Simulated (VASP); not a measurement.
Here is a VASP 6.6.1 calculation.

Contents of INCAR:

```
PREC = Accurate
ENCUT = 520
EDIFF = 1E-7
ISMEAR = 1
SIGMA = 0.1
LREAL = F
LASPH = T
NELM = 120
ALGO = Normal
ISIF = 2
LWAVE = F
LCHARG = F
LDIPOL = T
IDIPOL = 3
DIPOL = 0.5 0.5 0.497
GGA = PE
IBRION = 2
NSW = 90
EDIFFG = -0.02
KPAR = 2
```

File KPOINTS:

```
Automatic mesh
0
Gamma
  14 14 1
```

Contents of POSCAR:

```
Ru4Rh3
1.0
    2.7193470000      0.0000000000      0.0000000000
   -1.3596735000      2.3550235400      0.0000000000
    0.0000000000      0.0000000000     25.6324044400
Ru Rh
4 3
Selective dynamics
Direct
    0.3333330000      0.6666670000      0.2340787000  F F F
    0.6666670000      0.3333330000      0.3178860200  T T T
    0.3333330000      0.6666670000      0.4016933400  T T T
    0.6666670000      0.3333330000      0.4855006500  T T T
    0.6666670000      0.3333330000      0.5947373800  T T T
    0.3333340000      0.6666660000      0.6803273600  T T T
    0.0000000000      1.0000000000      0.7659213000  T T T
```

Potentials or basis: VASP PAW PBE potentials, release 64 (Ru_pv, Rh_pv).

The run is started by

```sh
$ cat potpaw_PBE.64/Ru_pv/POTCAR potpaw_PBE.64/Rh_pv/POTCAR > POTCAR
$ mpirun -np 2 vasp_std > vasp.out
```

**Question.** What does it give for the energy gained by relaxing?

**Answer.** 35.3 meV/atom.

**Question.** Estimate the band gap on the k mesh.

**Answer.** None (metal or under the smearing width).

Final structure:
```yaml
crystal:
  lattice:
    - [2.71935, 0.00000, 0.00000]
    - [-1.35967, 2.35502, 0.00000]
    - [0.00000, 0.00000, 25.63240]
  atoms:
    - { symbol: Ru, position: [0.33333, 0.66667, 0.23408] }
    - { symbol: Ru, position: [0.66667, 0.33333, 0.31536] }
    - { symbol: Ru, position: [0.33333, 0.66667, 0.39881] }
    - { symbol: Ru, position: [0.66667, 0.33333, 0.48165] }
    - { symbol: Rh, position: [0.66667, 0.33333, 0.57861] }
    - { symbol: Rh, position: [0.33333, 0.66667, 0.66366] }
    - { symbol: Rh, position: [0.00000, 0.00000, 0.74861] }
```

Timing: the PBE relaxation behind this (7 atoms in its input) took 99 min of wall time on 2 MPI ranks of Intel Xeon Platinum 8175M (Skylake/Cascade Lake). The host was shared with other jobs.
